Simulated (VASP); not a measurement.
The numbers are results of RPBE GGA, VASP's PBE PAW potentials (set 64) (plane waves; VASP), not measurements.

VASP input:

### POSCAR
```
As
1
    6.8857752363    -1.8230391888     1.0237666481
    6.8857752363     1.8230391888     1.0237666481
    5.9545316751     0.0000000000     4.0409177707
As
2
Direct
  0.2005718262   0.2005718262   0.2005718259
  0.7994281738   0.7994281738   0.7994281741
```

INCAR:
```
SYSTEM  =  As
PREC  =  Accurate; ENCUT  =  520; LREAL  =  .False.
LASPH  =  .True.
EDIFF  =  1E-6; NELM  =  100; ALGO  =  Normal
LMAXMIX  =  4
ISMEAR  =  0; SIGMA  =  0.05
GGA  =  RP
IBRION  =  2; NSW  =  60; ISIF  =  3
EDIFFG  =  -0.01
LWAVE  =  .False.; LCHARG  =  .False.
```

**KPOINTS**
```
Regular mesh
0
Gamma
  8 8 8
```

POTCAR, in this order: As (PBE.64 set). Program: vasp_std.

What VASP printed:

OUTCAR:
```
 ion  position               nearest neighbor table
   1  0.201  0.201  0.201-   2 2.53   2 2.53   2 2.53
   2  0.799  0.799  0.799-   1 2.53   1 2.53   1 2.53
  LATTYP: Found a trigonal (rhomboedric) cell.
 ALAT       =     7.1962122425
 COS(alpha) =     0.8716446133
 Subroutine PRICEL returns:
 Original cell was already a primitive cell.
 Subroutine GETGRP returns: Found 12 space group operations
The static configuration has the point symmetry D_3d.
The dynamic configuration has the point symmetry D_3d.
 Subroutine INISYM returns: Found 12 space group operations
 Subroutine IBZKPT returns following result:
 Found     65 irreducible k-points:

 Following reciprocal coordinates:
            Coordinates               Weight
  0.000000  0.000000  0.000000      1.000000
  0.125000  0.000000  0.000000      6.000000
  0.250000  0.000000  0.000000      6.000000
  0.375000 -0.000000 -0.000000      6.000000
  0.500000  0.000000  0.000000      3.000000
  0.125000  0.125000  0.000000      6.000000
  0.250000  0.125000 -0.000000     12.000000
  0.375000  0.125000  0.000000     12.000000
  0.500000  0.125000 -0.000000     12.000000
 -0.375000  0.125000  0.000000     12.000000
 -0.250000  0.125000  0.000000     12.000000
 -0.125000  0.125000  0.000000      6.000000
  0.250000  0.250000  0.000000      6.000000
  0.375000  0.250000  0.000000     12.000000
  0.500000  0.250000 -0.000000     12.000000
 -0.375000  0.250000  0.000000     12.000000
 -0.250000  0.250000  0.000000      6.000000
  0.375000  0.375000 -0.000000      6.000000
  0.500000  0.375000 -0.000000     12.000000
 -0.375000  0.375000  0.000000      6.000000
  0.500000  0.500000  0.000000      3.000000
  0.125000  0.125000  0.125000      2.000000
  0.250000  0.125000  0.125000      6.000000
  0.375000  0.125000  0.125000      6.000000
  0.500000  0.125000  0.125000      6.000000
 -0.375000  0.125000  0.125000      6.000000
 -0.250000  0.125000  0.125000      6.000000
 -0.125000  0.125000  0.125000      6.000000
  0.250000  0.250000  0.125000      6.000000
  0.375000  0.250000  0.125000     12.000000
  0.500000  0.250000  0.125000     12.000000
 -0.375000  0.250000  0.125000     12.000000
 -0.250000  0.250000  0.125000     12.000000
 -0.125000  0.250000  0.125000     12.000000
  0.375000  0.375000  0.125000      6.000000
  0.500000  0.375000  0.125000     12.000000
 -0.375000  0.375000  0.125000     12.000000
 -0.250000  0.375000  0.125000     12.000000
 -0.125000  0.375000  0.125000     12.000000
  0.500000  0.500000  0.125000      6.000000
   k-points           NKPTS =     65   k-points in BZ     NKDIM =     65   number of bands    NBANDS=      9
   number of dos      NEDOS =    301   number of ions     NIONS =      2
   total plane-waves  NPLWV = 157464
   dimension x,y,z NGX =    54 NGY =   54 NGZ =   54
   dimension x,y,z NGXF=   108 NGYF=  108 NGZF=  108
   ions per type =               2
   PREC   = accura    normal or accurate (medium, high low for compatibility)
   ISTART =      0    job   : 0-new  1-cont  2-samecut
   ICHARG =      2    charge: 1-file 2-atom 10-const
   ISPIN  =      1    spin polarized calculation?
   LNONCOLLINEAR =      F non collinear calculations
   LSORBIT =      F    spin-orbit coupling
   INIWAV =      1    electr: 0-lowe 1-rand  2-diag
   ENCUT  =  520.0 eV  38.22 Ry    6.18 a.u.  13.38 13.38 13.38*2*pi/ulx,y,z
   NELM   =    100;   NELMIN=  2; NELMDL= -5     # of ELM steps
   EDIFF  = 0.1E-05   stopping-criterion for ELM
   LREAL  =      F    real-space projection
   NLSPLINE    = F    spline interpolate recip. space projectors
...
```

File OSZICAR:
```
       N       E                     dE             d eps       ncg     rms          rms(c)
DAV:   1     0.417663732776E+02    0.41766E+02   -0.38725E+03  1170   0.854E+02
DAV:   2    -0.650577005705E+01   -0.48272E+02   -0.47096E+02  1756   0.121E+02
DAV:   3    -0.879546867353E+01   -0.22897E+01   -0.22859E+01  1582   0.334E+01
DAV:   4    -0.881302397128E+01   -0.17555E-01   -0.17552E-01  1496   0.324E+00
DAV:   5    -0.881310660023E+01   -0.82629E-04   -0.82625E-04  1397   0.207E-01    0.323E+00
DAV:   6    -0.879102823830E+01    0.22078E-01   -0.13573E-02  1263   0.837E-01    0.195E+00
DAV:   7    -0.877752297486E+01    0.13505E-01   -0.34185E-02  1249   0.133E+00    0.134E-01
DAV:   8    -0.877807760290E+01   -0.55463E-03   -0.23875E-03  1269   0.367E-01    0.391E-02
DAV:   9    -0.877806076797E+01    0.16835E-04   -0.58678E-04  1352   0.212E-01    0.189E-02
DAV:  10    -0.877805697458E+01    0.37934E-05   -0.42273E-05  1219   0.641E-02    0.378E-03
DAV:  11    -0.877805536660E+01    0.16080E-05   -0.92926E-06  1259   0.309E-02    0.208E-03
DAV:  12    -0.877805570827E+01   -0.34167E-06   -0.29364E-07  1180   0.622E-03
   1 F= -.87780557E+01 E0= -.87780557E+01  d E =-.877806E+01
       N       E                     dE             d eps       ncg     rms          rms(c)
DAV:   1    -0.877841513655E+01   -0.35977E-03   -0.76166E-03  1197   0.605E-01    0.459E-02
DAV:   2    -0.877826825380E+01    0.14688E-03   -0.44566E-04  1470   0.141E-01    0.266E-02
DAV:   3    -0.877819126702E+01    0.76987E-04   -0.26593E-04  1315   0.956E-02    0.884E-03
DAV:   4    -0.877818254660E+01    0.87204E-05   -0.34444E-05  1379   0.388E-02    0.501E-03
DAV:   5    -0.877817878379E+01    0.37628E-05   -0.22716E-06  1400   0.116E-02    0.258E-03
DAV:   6    -0.877817769718E+01    0.10866E-05   -0.21012E-06  1337   0.109E-02    0.786E-04
DAV:   7    -0.877817765873E+01    0.38454E-07   -0.12223E-07   716   0.377E-03
   2 F= -.87781777E+01 E0= -.87781777E+01  d E =-.121950E-03
       N       E                     dE             d eps       ncg     rms          rms(c)
DAV:   1    -0.877825263206E+01   -0.74935E-04   -0.86577E-04  1202   0.204E-01    0.154E-02
DAV:   2    -0.877823448498E+01    0.18147E-04   -0.50776E-05  1465   0.474E-02    0.900E-03
DAV:   3    -0.877822415422E+01    0.10331E-04   -0.30779E-05  1313   0.326E-02    0.300E-03
DAV:   4    -0.877822290523E+01    0.12490E-05   -0.39022E-06  1339   0.132E-02    0.171E-03
DAV:   5    -0.877822241807E+01    0.48716E-06   -0.22857E-07   831   0.392E-03
   3 F= -.87782224E+01 E0= -.87782224E+01  d E =-.166710E-03
       N       E                     dE             d eps       ncg     rms          rms(c)
DAV:   1    -0.877833525404E+01   -0.11235E-03   -0.25950E-03  1223   0.294E-01    0.399E-02
DAV:   2    -0.877828084355E+01    0.54410E-04   -0.54493E-05  1189   0.511E-02    0.217E-02
DAV:   3    -0.877825463495E+01    0.26209E-04   -0.63887E-05  1243   0.446E-02    0.705E-03
DAV:   4    -0.877825477330E+01   -0.13836E-06   -0.36944E-07   798   0.557E-03
   4 F= -.87782548E+01 E0= -.87782548E+01  d E =-.323552E-04
```

File OUTCAR:
```
------------------------ aborting loop because EDIFF is reached ----------------------------------------
  FORCE on cell =-STRESS in cart. coord.  units (eV):
  Direction    XX          YY          ZZ          XY          YZ          ZX
  --------------------------------------------------------------------------------------
  Total        0.0130305     -0.0032842     -0.0017300      0.0000000      0.0000000      0.0050355
  in kB        0.2630738     -0.0663048     -0.0349266      0.0000000      0.0000000      0.1016626
  external PRESSURE =       0.0539475 kB  Pullay stress =       0.0000000 kB
  volume of cell :       79.36
      direct lattice vectors                 reciprocal lattice vectors
     6.880672750 -1.825342650  1.020799956     0.092965071 -0.273921173 -0.136816451
     6.880672750  1.825342650  1.020799956     0.092965071  0.273921173 -0.136816451
     5.948252537  0.000000000  4.041763333    -0.046959078  0.000000000  0.316526315
 POSITION                                       TOTAL-FORCE (eV/Angst)
 -----------------------------------------------------------------------------------
      3.95089      0.00000      1.21944        -0.002440      0.000000     -0.000753
     15.75871      0.00000      4.86392         0.002440      0.000000      0.000753
 -----------------------------------------------------------------------------------
    total drift:                                0.000000      0.000000     -0.000000
  FREE ENERGIE OF THE ION-ELECTRON SYSTEM (eV)
  ---------------------------------------------------
  free  energy   TOTEN  =        -8.7782547733 eV

  energy  without entropy=       -8.7782547733  energy(sigma->0) =       -8.77825477

 reached required accuracy - stopping structural energy minimisation
```
(Selected blocks of OUTCAR.)

File CONTCAR:
```
As
   1.00000000000000
     6.8806727502506098   -1.8253426496849907    1.0207999561292809
     6.8806727502506098    1.8253426496849907    1.0207999561292809
     5.9482525372352297    0.0000000000000000    4.0417633334119865
  As
     2
Direct
     0.2004551901618385    0.2004551901618385    0.2004551898618642
     0.7995448098381615    0.7995448098381615    0.7995448101381357
```

The run started from As in the a7 structure (grey arsenic), but over the relaxation passes its layers have drifted far apart (hexagonal c is 20.6 Å). The result is a stack of nearly isolated buckled sheets, with a gap, and not the semimetal grey arsenic. RPBE has no dispersion term, and the energy hardly depends on the spacing of such distant layers, so the final spacing and volume are no equilibrium values to rely on, though the run met its force threshold. Symmetry was kept, so distortions that lower it aren't found. The start is the result of an earlier pass.
